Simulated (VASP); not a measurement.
# Cs2HgPdCl6 (P1) in VASP: single point with PBE+U

Aim: the single point of Cs2HgPdCl6 with PBE+U.

Program: VASP 6.6.1. These are calculated values, not measurements. Logs are shortened: lines on timing, memory, paths and dates and some standing lists are left out, and cuts for length are marked.

### 1 The cell of the first run

The typed cell holds 10 atoms: a = 7.680 Å, b = 7.373 Å, c = 7.702 Å, α = 62.03°, β = 59.61°, γ = 90.48°.

### 2 Single point, PBE+U

Input file INCAR:

```
SYSTEM = Cs2HgPdCl6
PREC = Accurate
ENCUT = 520
EDIFF = 1E-6
ISMEAR = -1
SIGMA = 0.05
LREAL = .False.
LASPH = .True.
NELM = 150
ALGO = Normal
ISIF = 2
LWAVE = .False.
LCHARG = .True.
LMAXMIX = 4
LDAU = .True.
LDAUTYPE = 2
LDAUL = 2 -1 -1 -1
LDAUU = 4 0 0 0
LDAUJ = 0 0 0 0
LDAUPRINT = 1
GGA = PE
LELF = .True.
LVHAR = .True.
NBANDS = 52
```

Input file KPOINTS:

```
Automatic mesh
0
Gamma
  3 3 3
  0 0 0
```

Input file POSCAR:

```
Cs2HgPdCl6
1.0
   -0.0313120000      7.6794080000     -0.0599330000
    7.3727650000     -0.0313120000      0.0281650000
    3.6501220000      3.8678930000     -5.5709770000
Pd Hg Cl Cs
1 1 6 2
Direct
    0.9769506711      0.9615055928      0.0422570799
    0.4934412334      0.4696839713      0.0134779296
    0.2678819149      0.2843930867      0.4375553811
    0.7049605754      0.6904971291      0.6043380631
    0.2337793609      0.2672923257      0.9524949017
    0.2173837115      0.7763440370      0.0013091549
    0.7903376979      0.7745456611      0.9869083590
    0.7722148289      0.1849368687      0.0101918560
    0.7337438875      0.2527479720      0.5058698275
    0.2687434766      0.7717572875      0.4867713403
```

Potentials or basis: VASP PAW PBE potentials, release 64 (Pd, Hg, Cl, Cs_sv).

The run is started by

```bash
$ cat potpaw_PBE.64/Pd/POTCAR potpaw_PBE.64/Hg/POTCAR potpaw_PBE.64/Cl/POTCAR potpaw_PBE.64/Cs_sv/POTCAR > POTCAR
$ mpirun -np 1 vasp_std > vasp.out
```

OUTCAR:

```text
SYSTEM = Cs2HgPdCl6
   PREC = Accurate
   ENCUT = 520
   EDIFF = 1E-6
   ISMEAR = -1
   LREAL = .False.
   LASPH = .True.
   NELM = 150
   ISIF = 2
   GGA = PE

 ion  position               nearest neighbor table
   1  0.977  0.962  0.042-   6 2.29   7 2.30   8 2.30   5 2.56
   2  0.493  0.470  0.013-   4 2.28   3 2.36   5 2.82   8 3.01   7 3.05   6 3.11
   3  0.268  0.284  0.438-   2 2.36
   4  0.705  0.690  0.604-   2 2.28
   5  0.234  0.267  0.952-   1 2.56   2 2.82
   6  0.217  0.776  0.001-   1 2.29   2 3.11
   7  0.790  0.775  0.987-   1 2.30   2 3.05
   8  0.772  0.185  0.010-   1 2.30   2 3.01
   9  0.734  0.253  0.506-
  10  0.269  0.772  0.487-

  LATTYP: Found a triclinic cell.
 ALAT       =    12.9237996353
 B/A-ratio  =     0.5704889812
 C/A-ratio  =     0.5942297093
 COS(alpha) =     0.0083537333
 COS(beta)  =     0.2975100173
 COS(gamma) =     0.8549648005

  Lattice vectors:

 A1 = (  11.0541990000,  -3.8428270000,  -5.4828790000)
 A2 = (   7.3727650000,  -0.0313120000,   0.0281650000)
 A3 = (   0.0313120000,  -7.6794080000,   0.0599330000)

Analysis of symmetry for initial positions (statically):
=====================================================================
 Subroutine PRICEL returns:
 Original cell was already a primitive cell.

 Routine SETGRP: Setting up the symmetry group for a
 triclinic supercell.

 Subroutine GETGRP returns: Found  1 space group operations
 (whereof  1 operations were pure point group operations)
 out of a pool of  2 trial point group operations.

The static configuration has the point symmetry C_1 .

Analysis of symmetry for dynamics (positions and initial velocities):
=====================================================================
 Subroutine PRICEL returns:
 Original cell was already a primitive cell.

 Routine SETGRP: Setting up the symmetry group for a
 triclinic supercell.

 Subroutine GETGRP returns: Found  1 space group operations
 (whereof  1 operations were pure point group operations)
 out of a pool of  2 trial point group operations.

The dynamic configuration has the point symmetry C_1 .

 Subroutine INISYM returns: Found  1 space group operations
 (whereof  1 operations are pure point group operations),
 and found     1 'primitive' translations

----------------------------------------------------------------------------------------

                                     Primitive cell

  volume of cell :     314.4917

  direct lattice vectors                    reciprocal lattice vectors
    -0.031312000  7.679408000 -0.059933000     0.000208270  0.130929732  0.091040118
     7.372765000 -0.031312000  0.028165000     0.135297672  0.001250275  0.089515527
     3.650122000  3.867893000 -5.570977000     0.000681779 -0.001402231 -0.180028584

  length of vectors
     7.679705700  7.372885287  7.701932979     0.159470816  0.162234561  0.180035336

  position of ions in fractional coordinates (direct lattice)
     0.976950671  0.961505593  0.042257080
     0.493441233  0.469683971  0.013477930
     0.267881915  0.284393087  0.437555381
     0.704960575  0.690497129  0.604338063
     0.233779361  0.267292326  0.952494902
     0.217383711  0.776344037  0.001309155
     0.790337698  0.774545661  0.986908359
     0.772214829  0.184936869  0.010191856
     0.733743887  0.252747972  0.505869827
     0.268743477  0.771757288  0.486771340

  ion indices of the primitive-cell ions
   primitive index   ion index
                 1           1
                 2           2
[... 57 lines left out ...]
   NGX,Y,Z   is equivalent  to a cutoff of  12.99, 12.63, 12.95 a.u.
   NGXF,Y,Z  is equivalent  to a cutoff of  25.98, 25.25, 25.90 a.u.
 SYSTEM =  Cs2HgPdCl6
   PREC   = accura    normal or accurate (medium, high low for compatibility)
   ISTART =      0    job   : 0-new  1-cont  2-samecut
   ICHARG =      2    charge: 1-file 2-atom 10-const
   ISPIN  =      1    spin polarized calculation?
   LNONCOLLINEAR =      F non collinear calculations
   LSORBIT =      F    spin-orbit coupling
   LASPH  =      T    aspherical Exc in radial PAW
   ENCUT  =  520.0 eV  38.22 Ry    6.18 a.u.  14.28 13.71 14.32*2*pi/ulx,y,z
   NELM   =    150;   NELMIN=  2; NELMDL= -5     # of ELM steps
   EDIFF  = 0.1E-05   stopping-criterion for ELM
   LREAL  =      F    real-space projection
[... 7 lines left out ...]
   TEBEG  =    0.0;   TEEND  =   0.0 temperature during run
   PSTRESS=    0.0 pullay stress
   NELECT =      82.0000    total number of electrons
   NUPDOWN=      -1.0000    fix difference up-down
   EMIN   =  10.00;   EMAX   =-10.00  energy-range for DOS
   EFERMI =   0.00;   METHOD = LEGACY
   ISMEAR =    -1;   SIGMA  =   0.05  broadening in eV -4-tet -1-fermi 0-gaus
   EFERMI_NEDOS =   21; number of points for ismear=-14 and -15
   IALGO  =     38    algorithm
   IMIX   =      4    mixing-type and parameters
     AMIX     =   0.40;   BMIX     =  1.00
     AMIX_MAG =   1.60;   BMIX_MAG =  1.00
  volume/ion in A,a.u.               =      31.45       212.23
  Fermi-wavevector in a.u.,A,eV,Ry     =   1.045867  1.976402 14.882562  1.093837
  Thomas-Fermi vector in A             =   2.180681
   LORBIT       =      0    0 simple, 1 ext, 2 COOP (PROOUT), +10 PAW based schemes
 LDA+U is selected, type is set to LDAUTYPE =  2
   angular momentum for each species LDAUL =     2   -1   -1   -1
   U (eV)           for each species LDAUU =   4.0  0.0  0.0  0.0
   J (eV)           for each species LDAUJ =   0.0  0.0  0.0  0.0
   GGA     = PE    functional components
   LHFCALC =     F    Hartree Fock is set to
   AEXX    =    0.0000 exact exchange contribution
   IVDW    =     0    specifies the selected vdW correction
   LEPSILON=     F    determine dielectric tensor
   LRPA    =     F    only Hartree local field effects (RPA)
 non-spin polarized calculation
  energy-cutoff  :      520.00
  volume of cell :      314.49
 maximum number of plane-waves:      8483
 NGX is ok and might be reduce to    60
   NGX = 29   NGY = 27   NGZ = 29

atom =   1  type =  1  l = 2

 onsite density matrix

spin component  1

  0.5441  0.0077 -0.0188  0.0006 -0.0305
  0.0077  0.9700  0.0002 -0.0019  0.0008
 -0.0188  0.0002  0.9559  0.0001 -0.0012
  0.0006 -0.0019  0.0001  0.9689 -0.0002
 -0.0305  0.0008 -0.0012 -0.0002  0.9744

spin component  2

  0.5441  0.0077 -0.0188  0.0006 -0.0305
  0.0077  0.9700  0.0002 -0.0019  0.0008
 -0.0188  0.0002  0.9559  0.0001 -0.0012
  0.0006 -0.0019  0.0001  0.9689 -0.0002
 -0.0305  0.0008 -0.0012 -0.0002  0.9744

 occupancies and eigenvectors

  o =  0.5409  v =  0.9963 -0.0180  0.0453 -0.0015  0.0704  0.0000  0.0000  0.0000  0.0000  0.0000      0.0000  0.0000  0.0000  0.0000  0.0000  0.0000  0.0000  0.0000  0.0000  0.0000
  o =  0.5409  v =  0.0000  0.0000  0.0000  0.0000  0.0000  0.9963 -0.0180  0.0453 -0.0015  0.0704      0.0000  0.0000  0.0000  0.0000  0.0000  0.0000  0.0000  0.0000  0.0000  0.0000
  o =  0.9567  v = -0.0446  0.0080  0.9989 -0.0046 -0.0092  0.0000  0.0000  0.0000  0.0000  0.0000      0.0000  0.0000  0.0000  0.0000  0.0000  0.0000  0.0000  0.0000  0.0000  0.0000
  o =  0.9567  v =  0.0000  0.0000  0.0000  0.0000  0.0000 -0.0446  0.0080  0.9989 -0.0046 -0.0092      0.0000  0.0000  0.0000  0.0000  0.0000  0.0000  0.0000  0.0000  0.0000  0.0000
  o =  0.9675  v =  0.0000  0.0000  0.0000  0.0000  0.0000 -0.0116 -0.5889  0.0004 -0.8081 -0.0042      0.0000  0.0000  0.0000  0.0000  0.0000  0.0000  0.0000  0.0000  0.0000  0.0000
  o =  0.9675  v = -0.0116 -0.5889  0.0004 -0.8081 -0.0042  0.0000  0.0000  0.0000  0.0000  0.0000      0.0000  0.0000  0.0000  0.0000  0.0000  0.0000  0.0000  0.0000  0.0000  0.0000
  o =  0.9715  v =  0.0000  0.0000  0.0000  0.0000  0.0000  0.0193  0.8058 -0.0090 -0.5872 -0.0736      0.0000  0.0000  0.0000  0.0000  0.0000  0.0000  0.0000  0.0000  0.0000  0.0000
  o =  0.9715  v =  0.0193  0.8058 -0.0090 -0.5872 -0.0736  0.0000  0.0000  0.0000  0.0000  0.0000      0.0000  0.0000  0.0000  0.0000  0.0000  0.0000  0.0000  0.0000  0.0000  0.0000
  o =  0.9766  v =  0.0000  0.0000  0.0000  0.0000  0.0000 -0.0695  0.0585  0.0053 -0.0468  0.9947      0.0000  0.0000  0.0000  0.0000  0.0000  0.0000  0.0000  0.0000  0.0000  0.0000
  o =  0.9766  v = -0.0695  0.0585  0.0053 -0.0468  0.9947  0.0000  0.0000  0.0000  0.0000  0.0000      0.0000  0.0000  0.0000  0.0000  0.0000  0.0000  0.0000  0.0000  0.0000  0.0000

 number of electron      82.0000000 magnetization

 Free energy of the ion-electron system (eV)
  ---------------------------------------------------
  ext. energy  EPLUGINS =         0.00000000
  ---------------------------------------------------
  free energy    TOTEN  =       -27.66976050 eV

  energy without entropy =      -27.66976050  energy(sigma->0) =      -27.66976050

 E-fermi :   0.8981     XC(G=0):  -8.1439

 val. band max:       -0.1089537851   @ k =   0.0000   0.3333   0.0000
 cond. band min:       1.8828284594   @ k =  -0.3333  -0.3333   0.3333
 fundamental gap:      1.9917822445
 Fermi energy:         0.8981125447

 k-point     1 :       0.0000    0.0000    0.0000
  band No.  band energies     occupation
      1     -19.5717      2.00000
      2     -19.5217      2.00000
      3     -14.4114      2.00000
      4     -13.8741      2.00000
      5     -13.6522      2.00000
      6     -13.2704      2.00000
[... 759 lines left out ...]
     51       7.5489      0.00000
     52       7.7742      0.00000

------------------------ aborting loop because EDIFF is reached ----------------------------------------

  FORCE on cell =-STRESS in cart. coord.  units (eV):
  Direction    XX          YY          ZZ          XY          YZ          ZX
  --------------------------------------------------------------------------------------
  -------------------------------------------------------------------------------------
  Total        1.6282697      0.2777183      2.5986352     -0.8083580     -0.0133020     -0.0334972
  in kB        8.2952176      1.4148354     13.2387430     -4.1181784     -0.0677671     -0.1706514
  external PRESSURE =       7.6495986 kB  Pullay stress =       0.0000000 kB

 VOLUME and BASIS-vectors are now :
 -----------------------------------------------------------------------------
  energy-cutoff  :      520.00
  volume of cell :      314.49
      direct lattice vectors                 reciprocal lattice vectors
    -0.031312000  7.679408000 -0.059933000     0.000208270  0.130929732  0.091040118
     7.372765000 -0.031312000  0.028165000     0.135297672  0.001250275  0.089515527
     3.650122000  3.867893000 -5.570977000     0.000681779 -0.001402231 -0.180028584

 POSITION                                       TOTAL-FORCE (eV/Angst)
 -----------------------------------------------------------------------------------
      7.21261      7.63574     -0.26688         0.817697      0.205810      0.919458
      3.49662      3.82676     -0.09143         0.148405     -0.077413     -1.170273
      3.68551      3.74069     -2.44566        -0.073642      0.080535      0.080715
      7.27471      7.72957     -3.38956         0.091834      0.152853      1.240967
      5.44009      5.47107     -5.31281        -0.795636     -0.538849     -0.429619
      5.72177      1.65013      0.00154        -0.065318      0.090749     -0.155712
      9.28813      9.86233     -5.52360        -0.227662      0.188142     -0.244951
      1.37652      5.96378     -0.09785         0.294967     -0.057257     -0.201455
      3.68696      7.58345     -2.85505        -0.069579      0.035306      0.048544
      7.45835      3.92240     -2.70616        -0.121065     -0.079877     -0.087674
 -----------------------------------------------------------------------------------
    total drift:                                0.000016     -0.000274      0.000070

  FREE ENERGIE OF THE ION-ELECTRON SYSTEM (eV)
  ---------------------------------------------------
  free  energy   TOTEN  =       -27.6697604999 eV

  energy  without entropy=      -27.6697604970  energy(sigma->0) =      -27.66976050
```

It took 4.4 min on 1 thread of Intel Xeon Platinum 8259CL at 2.50GHz (Skylake/Cascade Lake), shared host; peak memory 0.61 GiB.

What came out:

```
Free energy            : -27.6698 eV
Pressure               : 0.8 GPa
Largest force          : 1.254 eV/Å
Band gap on the k mesh : 1.99 eV (least direct gap 2.09 eV)
```

Forces on the atoms (eV/Å):
```
Pd   0.818  0.206  0.919
Hg   0.148 -0.077 -1.170
Cl  -0.074  0.081  0.081
Cl   0.092  0.153  1.241
Cl  -0.796 -0.539 -0.430
Cl  -0.065  0.091 -0.156
Cl  -0.228  0.188 -0.245
Cl   0.295 -0.057 -0.201
Cs  -0.070  0.035  0.049
Cs  -0.121 -0.080 -0.088
```

Eigenvalues of the final occupation matrices:
```
    site  spin  trace               eigenvalues
site 1 d     1   4.41  0.54 0.96 0.97 0.97 0.98
site 1 d     2   4.41  0.54 0.96 0.97 0.97 0.98
```

Caveat: spin-orbit coupling is left out, which moves the levels of the heavy elements; forces of over 1 eV/Å act on the atoms, so gaps and moduli don't describe the material at rest. A k mesh can miss the band edges.
